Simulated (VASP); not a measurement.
Wanted: the native input for a VASP 6.6.1 run.

```yaml
Task: relaxation of cell and atoms
Functional: PBE
Potentials_or_basis: VASP PAW PBE potentials, release 64 (Ca_sv, Fe, O, F)
Cutoff: 600 eV
k_mesh: 8 × 8 × 8
Occupations: fermi-dirac, width 0.05 eV
Spin: collinear spin, ferromagnetic start
Starting_moments: "[0.0, 0.0, 4.0, 0.0, 0.0, 0.0, 0.0] μB"
Hubbard_terms: Fe d U = 2.93 eV
Dipole_correction: no
Further_INCAR_settings: ALGO = Normal; EDIFF = 1e-06; IBRION = 2; EDIFFG = -0.01; NSW = 60; ISIF = 3
```

The structure of Ca2FeO2F2 (K2NiF4 prototype) lies in POSCAR:

```
Ca2FeO2F2
1.0
   -2.0800000000      2.0800000000      6.9389000000
    2.0800000000     -2.0800000000      6.9389000000
    2.0800000000      2.0800000000     -6.9389000000
Ca Fe O F
2 1 2 2
Direct
    0.3900000000      0.3900000000      0.0000000000
    0.6100000000      0.6100000000      0.0000000000
    0.0000000000      0.0000000000      0.0000000000
    0.0000000000      0.5000000000      0.5000000000
    0.5000000000      0.0000000000      0.5000000000
    0.1800000000      0.1800000000      0.0000000000
    0.8200000000      0.8200000000      0.0000000000
```

These files were run (other wordings do the same):

INCAR

```
SYSTEM = Ca2FeO2F2
  PREC = Accurate
  ENCUT = 600
  EDIFF = 1E-6
  ISMEAR = -1
  SIGMA = 0.05
  LREAL = .False.
  LASPH = .True.
  NELM = 150
  ALGO = Normal
  ISIF = 3
  LWAVE = .False.
  LCHARG = .False.
  ISPIN = 2
  MAGMOM = 0 0 4 0 0 0 0
  LORBIT = 11
  LMAXMIX = 4
  LDAU = .True.
  LDAUTYPE = 2
  LDAUL = -1 2 -1 -1
  LDAUU = 0 2.93 0 0
  LDAUJ = 0 0 0 0
  LDAUPRINT = 1
  GGA = PE
  IBRION = 2
  NSW = 60
  EDIFFG = -0.01
  KPAR = 4
```

KPOINTS

```
regular mesh
0
Gamma
  8 8 8
  0 0 0
```

Potentials or basis: VASP PAW PBE potentials, release 64 (Ca_sv, Fe, O, F).

The run is started by

```bash
$ cat potpaw_PBE.64/Ca_sv/POTCAR potpaw_PBE.64/Fe/POTCAR potpaw_PBE.64/O/POTCAR potpaw_PBE.64/F/POTCAR > POTCAR
$ mpirun -np 4 vasp_std > vasp.out
```

It gave:

| Item | Value |
| --- | --- |
| Relaxed volume | 13.63 Å³/atom |
| Relaxed cell | a = 6.756 Å, b = 6.756 Å, c = 6.756 Å, α = 146.12°, β = 146.12°, γ = 48.67° |
| Space group after relaxing (to 0.05 Å) | I4/mmm (No. 139) |
| Energy gained by relaxing | 198.4 meV/atom |
| Ionic steps | 13 |
| Pressure after relaxing | 0.0 GPa |
| Largest force after relaxing | 0.010 eV/Å |
| Net moment | 3.72 μB per cell |
| Site moments | Ca -0.01; Fe +3.48; O +0.09; F +0.02 μB |
| Valence electrons inside the program's atomic spheres | Ca 8.12; Fe 7.05; O 5.03; F 6.08 |

Caveat: the volume moved by over 15 % at a fixed basis, so the end points are rough; a cell with one magnetic atom can't hold antiferromagnetic order, which such compounds often take.

It took 41 min on 4 MPI ranks on AMD EPYC 9R45 96-Core Processor (Zen 5), with other jobs on the host, peak memory 1.1 GiB a rank.
